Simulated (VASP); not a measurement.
The input files of a VASP run:

KPOINTS:
```
Automatic mesh
0
Gamma
11 11 11
0 0 0
```

### INCAR
```
SYSTEM = TiC
PREC = Accurate
ENCUT = 520
EDIFF = 1E-3
NELM = 100
ALGO = Normal
LREAL = .FALSE.
LASPH = .TRUE.
ISMEAR = 1
SIGMA = 0.1
GGA = PE
LMAXMIX = 4
LWAVE = .FALSE.
LCHARG = .FALSE.
ISIF = 3
IBRION = 2
NSW = 40
EDIFFG = -0.001
```

POSCAR:
```
TiC
1
    0.0000000000     2.2083000000     2.2083000000
    2.2083000000     0.0000000000     2.2083000000
    2.2083000000     2.2083000000     0.0000000000
Ti C
1 1
Direct
 -0.0158492958   0.0158492958   0.0384911470
  0.5000000000   0.5000000000   0.5000000000
```

POTCAR, in this order: Ti_sv C (PBE.64 set). Program: vasp_std.

Q: Does this input run properly? What does VASP do?

A: There is a fault: EDIFF is too loose for the force threshold. The run did not converge; its last values are not results. Against the sound run, the energy per atom (σ→0) rises by 0.001 eV/atom; the pressure falls by 1.07 GPa; the largest force rises by 0.029 eV/Å; the volume increases by 0.5 %.

### standard output
```
...
       N       E                     dE             d eps       ncg     rms          rms(c)
DAV:   1    -0.187090553566E+02    0.49835E-03   -0.33132E-03 10096   0.120E+00    0.568E-02
DAV:   2    -0.187090352473E+02    0.20109E-04   -0.32584E-04  9868   0.224E-01
  34 F= -.18709035E+02 E0= -.18709004E+02  d E =0.540610E-03
 curvature:  -0.00 expect dE=-0.471E-05 dE for cont linesearch -0.429E-05
 ZBRENT: accuracy reached
 trial: gam= 0.00000 g(F)=  0.222E-03 g(S)=  0.241E-02 ort =-0.239E-03 (trialstep = 0.191E-01)
 search vector abs. value=  0.263E-02
 bond charge predicted
       N       E                     dE             d eps       ncg     rms          rms(c)
DAV:   1    -0.187090625769E+02   -0.72203E-05   -0.10564E-04  5176   0.211E-01    0.267E-02
DAV:   2    -0.187090545235E+02    0.80534E-05   -0.27317E-05  4708   0.943E-02
  35 F= -.18709055E+02 E0= -.18709022E+02  d E =-.192762E-04
 ZBRENT: can't locate minimum, use default step
 trial-energy change:   -0.000019  1 .order   -0.000044   -0.000050   -0.000038
 step:   0.0766(harm=  0.0812)  dis= 0.00014  next Energy=   -18.709142 (dE=-0.107E-03)
 bond charge predicted
       N       E                     dE             d eps       ncg     rms          rms(c)
DAV:   1    -0.187091810637E+02   -0.11849E-03   -0.11392E-03  9708   0.598E-01    0.443E-02
DAV:   2    -0.187091559406E+02    0.25123E-04   -0.88992E-05  6196   0.154E-01
  36 F= -.18709156E+02 E0= -.18709121E+02  d E =-.120693E-03
 curvature:  -0.04 expect dE=-0.637E-04 dE for cont linesearch -0.630E-04
 ZBRENT: increasing intervall
 opt :   0.1914  next Energy=   -18.709390 (dE=-0.355E-03)
 bond charge predicted
       N       E                     dE             d eps       ncg     rms          rms(c)
DAV:   1    -0.187094357997E+02   -0.25474E-03   -0.44225E-03  9336   0.118E+00    0.885E-02
DAV:   2    -0.187093438572E+02    0.91943E-04   -0.42245E-04  9924   0.309E-01
  37 F= -.18709344E+02 E0= -.18709305E+02  d E =-.308610E-03
 curvature:  -0.15 expect dE=-0.281E-03 dE for cont linesearch -0.271E-03
 ZBRENT: increasing intervall
 opt :   0.4210  next Energy=   -18.709879 (dE=-0.844E-03)
 bond charge predicted
       N       E                     dE             d eps       ncg     rms          rms(c)
DAV:   1    -0.187100345851E+02   -0.59879E-03   -0.17524E-02  9296   0.234E+00    0.178E-01
DAV:   2    -0.187096461295E+02    0.38846E-03   -0.16279E-03  9612   0.614E-01
  38 F= -.18709646E+02 E0= -.18709600E+02  d E =-.610882E-03
 curvature:  -0.30 expect dE=-0.792E-03 dE for cont linesearch -0.643E-03
 ZBRENT: increasing intervall
 opt :   0.8804  next Energy=   -18.710839 (dE=-0.180E-02)
 bond charge predicted
       N       E                     dE             d eps       ncg     rms          rms(c)
DAV:   1    -0.187115397869E+02   -0.15052E-02   -0.69975E-02  9308   0.468E+00    0.357E-01
DAV:   2    -0.187099748331E+02    0.15650E-02   -0.65344E-03  9844   0.123E+00    0.165E-01
DAV:   3    -0.187095034101E+02    0.47142E-03   -0.10171E-03 12412   0.402E-01
  39 F= -.18709503E+02 E0= -.18709460E+02  d E =-.468163E-03
 curvature:  -0.55 expect dE=-0.103E-02 dE for cont linesearch -0.675E-03
 ZBRENT: increasing intervall
 opt :   1.7990  next Energy=   -18.710610 (dE=-0.158E-02)
 bond charge predicted
       N       E                     dE             d eps       ncg     rms          rms(c)
DAV:   1    -0.187136113145E+02   -0.36365E-02   -0.27039E-01  9348   0.912E+00    0.620E-01
DAV:   2    -0.187091276134E+02    0.44837E-02   -0.23175E-02  9472   0.223E+00    0.291E-01
DAV:   3    -0.187076467151E+02    0.14809E-02   -0.32679E-03 12512   0.716E-01    0.149E-01
DAV:   4    -0.187072697091E+02    0.37701E-03   -0.15750E-03 13536   0.539E-01
  40 F= -.18707270E+02 E0= -.18707283E+02  d E =0.176554E-02
 curvature:  -0.90 expect dE=-0.412E-02 dE for cont linesearch -0.365E-02
 ZBRENT: bracketing found
 ZBRENT: interpolating
 opt :   1.2066  next Energy=   -18.709796 (dE=-0.761E-03)
```

### OUTCAR
```
------------------------ aborting loop because EDIFF is reached ----------------------------------------
  FORCE on cell =-STRESS in cart. coord.  units (eV):
  Direction    XX          YY          ZZ          XY          YZ          ZX
  --------------------------------------------------------------------------------------
  Total       -0.3913203     -0.0680313      0.0518333      0.1129819      0.0000000      0.0000000
  in kB      -30.6310971     -5.3252333      4.0573148      8.8437996      0.0000000      0.0000000
  external PRESSURE =     -10.6330052 kB  Pullay stress =       0.0000000 kB
  volume of cell :       20.47
      direct lattice vectors                 reciprocal lattice vectors
    -0.006879294  2.167876068  2.161418778    -0.228196196  0.229916359  0.231329535
     2.184144869 -0.006900115  2.161418778     0.228196196 -0.229916359  0.231329535
     2.177265575  2.160975953  0.000000000     0.229653482  0.231369247 -0.231329535
 POSITION                                       TOTAL-FORCE (eV/Angst)
 -----------------------------------------------------------------------------------
      0.05135      2.19097      2.16142         0.018173      0.023144      0.000000
      2.23757      2.18659      2.16142        -0.018173     -0.023144     -0.000000
 -----------------------------------------------------------------------------------
    total drift:                               -0.000858     -0.000436     -0.000001
  FREE ENERGIE OF THE ION-ELECTRON SYSTEM (eV)
  ---------------------------------------------------
  free  energy   TOTEN  =       -18.7072697091 eV

  energy  without entropy=      -18.7073094953  energy(sigma->0) =      -18.70728297
```
(Selected blocks of OUTCAR.)

To mend it, set EDIFF = 1E-7.

The mended run (PBE GGA, plane waves, VASP's PBE PAW potentials (set 64)) converges, and its OSZICAR ends with
```
  14 F= -.18709588E+02 E0= -.18709540E+02  d E =-.187287E-05
```

The compound is TiC in the rock salt structure. In the starting cell atoms are displaced from their ideal sites.
